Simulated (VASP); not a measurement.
VASP runs on AlB$_{2}$ (AlB2 type) share one base input (PBE GGA, plane waves, VASP's PBE PAW potentials (set 64)) and change the settings named in each case.

**KPOINTS**
```
Automatic mesh
0
G
11 11 9
0 0 0
```

### POSCAR
```
AlB2
1
    1.5050000000    -2.6067360000     0.0000000000
    1.5050000000     2.6067360000     0.0000000000
    0.0000000000     0.0000000000     3.2600000000
Al B
1 2
Direct
  0.0000000000   0.0000000000   0.0000000000
  0.3333330000   0.6666670000   0.5000000000
  0.6666670000   0.3333330000   0.5000000000
```

### INCAR
```
# general
SYSTEM=AlB2
PREC  =Accurate
ENCUT =520   # plane-wave cut-off (eV)
LREAL =.FALSE.   # projection in real space or not
LASPH =.TRUE.

# electronic loop
EDIFF =1E-6   # SCF stop (eV)
NELM  =100
ALGO  =Normal

# smearing
ISMEAR=1   # Methfessel-Paxton
SIGMA =0.1   # width (eV)

# functional
GGA   =PE

# ions
ISIF  =2

# output
LWAVE =.FALSE.
LCHARG=.FALSE.
```

POTCAR, in this order: Al B (PBE.64 set). Program: vasp_std.

| change | E(σ→0) (eV/atom) | −TS (eV) |
|---|---|---|
| base run | -5.7597 | -0.0007 |
| ISMEAR = 0, NELECT = 8.5, SIGMA = 0.05 | -7.3338 | -0.0009 |
| ISMEAR = 0, NELECT = 8.9, SIGMA = 0.05 | (withheld) | -0.0008 |
| ISMEAR = 0, NELECT = 8.98, SIGMA = 0.05 | -5.8264 | -0.0011 |
| ISMEAR = 0, NELECT = 9.02, SIGMA = 0.05 | -5.6928 | -0.0004 |
| ISMEAR = 0, NELECT = 9.1, SIGMA = 0.05 | -5.4206 | -0.0007 |
| ISMEAR = 0, NELECT = 9.5, SIGMA = 0.05 | -3.9917 | -0.0014 |

Question: One energy is withheld; supply it.

Answer: 
- ISMEAR = 0, NELECT = 8.9, SIGMA = 0.05, E(σ→0) (eV/atom): -6.0916

Charged cells carry a uniform compensating background. Their energies depend on the zero chosen for the average potential, so the fall in energy on removing electrons doesn't mean greater stability. The small jumps in −TS are noise of the k-mesh.

Left out are runs that ran out of time, are held back, or changed the cell or the kind of run, fixed moments of cells without a moment, rows past the twelfth, gaps on odd meshes, pressures of charged cells and columns that move by less than the noise.

The compound is AlB2 in the AlB2 type structure. The cell was not relaxed at this level. The electron count is odd and the run is not spin-polarised, which forces a metal.
